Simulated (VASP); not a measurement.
Computed with PBE GGA, VASP's PBE PAW potentials (set 64) (plane waves; VASP 6.6.1).

Input for VASP

### POSCAR
```
HfSiO4
1.0
 -3.1974040000   3.1974040000   2.9100750000
  3.1974040000  -3.1974040000   2.9100750000
  3.1974040000   3.1974040000  -2.9100750000
Hf Si O
2 2 8
Cart
  0.0000000000   0.0000000000   0.0000000000
  0.0000000000   3.1974040000   1.4550375000
  3.1974040000   0.0000000000   1.4550375000
  0.0000000000   0.0000000000   2.9100750000
  3.1974040000   2.0136610911  -1.0522831200
  4.3811469089  -0.0000000000   0.4027543800
 -0.0000000000   1.1837429089   1.8577918800
  2.0136610911   0.0000000000   0.4027543800
  3.1974040000   1.1837429089   2.5073206200
  1.1837429089  -0.0000000000   3.9623581200
  3.1974040000  -1.1837429089   2.5073206200
  2.0136610911   3.1974040000   1.0522831200
```

### INCAR
```
SYSTEM = HfSiO4
PREC = Accurate
ENCUT = 400
EDIFF = 1E-08
NELM = 100
ALGO = Normal
LREAL = .FALSE.
LASPH = .TRUE.
ISMEAR = 0
SIGMA = 0.05
GGA = PE
LMAXMIX = 6
LWAVE = .FALSE.
LCHARG = .FALSE.
ISIF = 2
```

KPOINTS:
```
Automatic
0
G
5 5 5
0 0 0
```

POTCAR, in this order: Hf_pv Si O (PBE.64 set). Program: vasp_std.

Q: What will the output report for the number of irreducible k-points (NKPTS), largest plane-wave count, number of space-group operations, FFT grid (NGX, NGY, NGZ)?

A: 
```
Quantity                                       Value
--------------------------------------  ------------
number of irreducible k-points (NKPTS)            18
largest plane-wave count                        2176
number of space-group operations                  16
FFT grid (NGX, NGY, NGZ)                36 × 36 × 36
```

The structure comes from a computed database's HfSiO4 entry; how it stands against other phases isn't given here. The cell was scaled from that entry's and not relaxed: it is compressed, with a computed pressure of about 23 GPa. The run is one of a series of settings (EDIFF = 1E-08 against the base run), some of them coarse on purpose.
